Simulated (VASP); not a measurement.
The system is Cd2TeO.

```xyz
4
Lattice="4.5445 0.0000 0.0000 -2.2723 3.9357 0.0000 0.0000 0.0000 4.7718" Properties=species:S:1:pos:R:3 pbc="T T T"
Cd    0.0000    2.6238    0.0000
Cd    2.2723    1.3119    0.0000
Te    0.0000    0.0000    2.3859
O     0.0000    0.0000    0.0000
```

The cell was built by a generator and needn't be a form met in nature.

- Program: VASP 6.6.1
- Task: relaxation of cell and atoms
- Functional: PBE
- Potentials or basis: VASP PAW PBE potentials, release 64 (Cd, Te, O)
- Cutoff: 520 eV
- k mesh: 4 × 4 × 3
- Occupations: gaussian, width 0.15 eV
- Spin: no spin polarisation

At the start: pressure 6.2 GPa; volume 21.34 Å³/atom.

Question: How do energy, volume and symmetry change on relaxing?

Answer: Over 14 steps the energy falls by 120.7 meV/atom and the volume is 24.46 Å³/atom (+14.6 %); space group P6/mmm (No. 191, to 0.05 Å).

The path:
| step | energy change (eV) | largest force (eV/Å) | pressure (GPa) | volume (Å³) |
| --- | --- | --- | --- | --- |
| 1 | 0.0000 | 0.0000 | 6.23 | 85.35 |
| 2 | -0.2874 | 0.0000 | -1.93 | 95.86 |
| 3 | -0.2877 | 0.0000 | -1.66 | 95.41 |
| 4 | -0.3614 | 0.0000 | -0.58 | 93.41 |
| 5 | -0.4009 | 0.0000 | 1.12 | 91.16 |
| 6 | -0.2305 | 0.0000 | 7.92 | 86.41 |
| 7 | -0.4028 | 0.0000 | 1.62 | 90.76 |
| 8 | -0.4499 | 0.0000 | 0.99 | 93.15 |
| 9 | -0.4739 | 0.0000 | 0.98 | 95.07 |
| 10 | -0.4231 | 0.0000 | 1.35 | 98.74 |
| 11 | -0.4765 | 0.0000 | 1.07 | 95.61 |
| 12 | -0.4765 | 0.0000 | 1.13 | 96.05 |
| 13 | -0.4719 | 0.0000 | -1.57 | 100.02 |
| 14 | -0.4828 | 0.0000 | -0.30 | 97.84 |

Final structure:
```xyz
4
Lattice="5.1729 0.0000 0.0000 -2.5864 4.4798 0.0000 0.0000 0.0000 4.2221" Properties=species:S:1:pos:R:3 pbc="T T T"
Cd    0.0000    2.9866    0.0000
Cd    2.5864    1.4933    0.0000
Te    0.0000    0.0000    2.1111
O     0.0000    0.0000    0.0000
```

Caveat: the k mesh is coarse (spacing up to 0.44 Å⁻¹), so the values aren't converged; the relaxation stopped at a loose force limit of 0.08 eV/Å, so its end isn't a converged minimum.

The PBE cell relaxation behind this (4 atoms in its input) took 54 s of wall time on one MPI rank of AMD EPYC 9R45 (Zen 5). Command: `mpirun -np 1 vasp_std > vasp.out`. The host was shared with other jobs.
